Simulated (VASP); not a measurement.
A (001) film of ZnSe (zinc blende) is held to a substrate: the a axis is strained and b keeps its length, while the normal axis and the ions relax (no surfaces; a periodic cell). The unstrained cell:

ZnSe is modelled in the tetragonal space group I-4m2 (No. 119), Pearson symbol tI4. Lattice parameters: a = 3.987 Å, b = 3.987 Å, c = 5.623 Å, α = 90.00°, β = 90.00°, γ = 90.00°. Zn on 2a is surrounded by 4 Se at 2.440 Å (tetrahedral). Se on 2d is coordinated by 4 Zn at 2.440 Å (tetrahedral). (Neighbours: up to the widest gap in distance over summed covalent radii, below 1.35, at either atom; cation-cation and far metal-metal contacts left out.)

All values below come from PBEsol GGA, VASP's PBE PAW potentials (set 64) (plane waves; VASP). The films relaxed at 500 eV, and energies and bands are at 400 eV on a 6×6×4 Γ-centred mesh. The normal strain counts from the bulk cell above, relaxed at the lower cut-off. Zinc blende is cubic, so c should be √2 times a; that c is slightly shorter here is a numerical artefact of that relaxation. It shifts all normal strains upwards, by an amount that matters beside the effect of 1% strain, so they don't pass through zero at zero strain along a. Gaps come from mesh and path in this cell's own zone, into which the crystal's zone is folded, and 0.00 means none. mBJ runs use the same cells.

| strain along a (%) | strain along the normal (%) | E over the lowest row (meV/atom) | gap, PBEsol (eV) | gap, mBJ (eV) |
|---|---|---|---|---|
| -2 | (withheld) | (withheld) | (withheld) | (withheld) |
| -1 | (withheld) | (withheld) | (withheld) | (withheld) |
| +1 | -0.29 | 0.0 | 1.19 | 2.79 |
| +2 | -0.85 | 1.5 | 1.14 | 2.75 |

### Question
What belongs in the gaps?

### Answer

- -2, strain along the normal (%): +1.53
- -2, E over the lowest row (meV/atom): 2.0
- -2, gap, PBEsol (eV): 1.16
- -2, gap, mBJ (eV): 2.76
- -1, strain along the normal (%): +0.90
- -1, E over the lowest row (meV/atom): 0.2
- -1, gap, PBEsol (eV): 1.20
- -1, gap, mBJ (eV): 2.80

Runs of the series that failed, ran out of time, didn't relax or are held back are left out.

The compound is ZnSe in the zinc blende structure.
